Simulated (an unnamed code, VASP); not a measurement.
**Li2CaO2 in VASP and in the unnamed code**

The input INCAR:

```
SYSTEM = Li2CaO2
PREC = Accurate ; ENCUT = 600
EDIFF = 1E-7 ; ISMEAR = 0
SIGMA = 0.1 ; LREAL = .False.
LASPH = .True. ; NELM = 100
ALGO = Normal ; ISIF = 3
LWAVE = .False. ; LCHARG = .False.
GGA = PE ; IBRION = 2
NSW = 90 ; EDIFFG = -0.04
```

KPOINTS

```
regular mesh
0
Gamma
  6 6 4
  0 0 0
```

POSCAR

```
Li2CaO2
1.0
    3.4790883300      0.0000000000      0.0000000000
   -1.7395441700      3.0129788800      0.0000000000
    0.0000000000      0.0000000000      6.4392901400
Li Ca O
2 1 2
Direct
    0.0000000000      0.0000000000      0.8337046000
    0.0000000000      0.0000000000      0.1662954000
    0.0000000000      0.0000000000      0.5000000000
    0.3333333300      0.6666666700      0.5000000000
    0.6666666700      0.3333333300      0.5000000000
```

Input for the unnamed code:

```yaml
crystal:
  lattice:
    - [3.47908833, 0.0, 0.0]
    - [-1.73954417, 3.01297888, 0.0]
    - [0.0, 0.0, 6.43929014]
  atoms:
    - { symbol: Li, position: [0.0, 0.0, 0.8337046] }
    - { symbol: Li, position: [0.0, 0.0, 0.1662954] }
    - { symbol: Ca, position: [0.0, 0.0, 0.5] }
    - { symbol: O, position: [0.33333333, 0.66666667, 0.5] }
    - { symbol: O, position: [0.66666667, 0.33333333, 0.5] }
basis:
  ecutwfc: 420
kpoints:
  mp_grid: { grid: [6, 6, 4] }
hamiltonian:
  xc: pbe
scf:
  occupations: { method: gaussian, width: 0.1 }
  lower_state_search: "off"
output:
  forces: true
  stress: true
  eigenvalues: true
relax:
  adjacent_minimum: "off"
  f_tol: 0.04
  max_steps: 70
  cell: { stress_tol: 0.4 }
```

Alike in both runs: task relaxation of cell and atoms; functional PBE; k mesh 6 × 6 × 4; occupations gaussian, width 0.1 eV; no spin polarisation.

```csv
,VASP,unnamed code
version,VASP 6.6.1,unnamed code
potentials or method,"VASP PAW PBE potentials, release 64 (Li_sv, Ca_sv, O)","scalar-relativistic, plane waves, PAW"
plane-wave cutoff (eV),600,420
valence electrons in the cell,28,28
```

The unnamed code gave:

| Item | Value |
| --- | --- |
| gap on the k mesh at the Fermi level, each at its own relaxed structure (eV) | none |
| relaxed volume (Å³/atom) | 25.72 |
| relaxed cell length with the largest relative difference (Å) | 9.400 |
| energy change over the relaxation (meV/atom) | -790 |

Problem. Which values does VASP return?

Solution. gap on the k mesh at the Fermi level, each at its own relaxed structure (eV): none; relaxed volume (Å³/atom): 22.26; relaxed cell length with the largest relative difference (Å): 8.230; energy change over the relaxation (meV/atom): -739.

A gap of «none» marks a metal or a gap that the smearing closes. One of these differences is far larger than is usual between the two programs; its cause wasn't traced.

Caveats: the cutoff is under 1.25 times the usual one of these potentials, so pressure, stress and relaxed cells hold a basis-set (Pulay) error (VASP); the volume moved by over 15 % (VASP).

Time and hardware:

|  | VASP | unnamed code |
| --- | --- | --- |
| wall time | not given | 42 s |
| run on | 1 core | 1 thread |
| processor | AMD EPYC 7R13 (Zen 3) | Intel Xeon Platinum 8259CL (Skylake/Cascade Lake) |
| launch command | `mpirun -np 1 vasp_std > vasp.out` | `dft run input.yaml --threads 1 --pin off --max-ram 2048MiB --backend cpu --events-out ev --progress --plain --runs-dir out` |

Each run was timed once on a shared host, so it is rough. The unnamed code's time covers its whole relaxation, of 15 steps. The unnamed code was a development build.
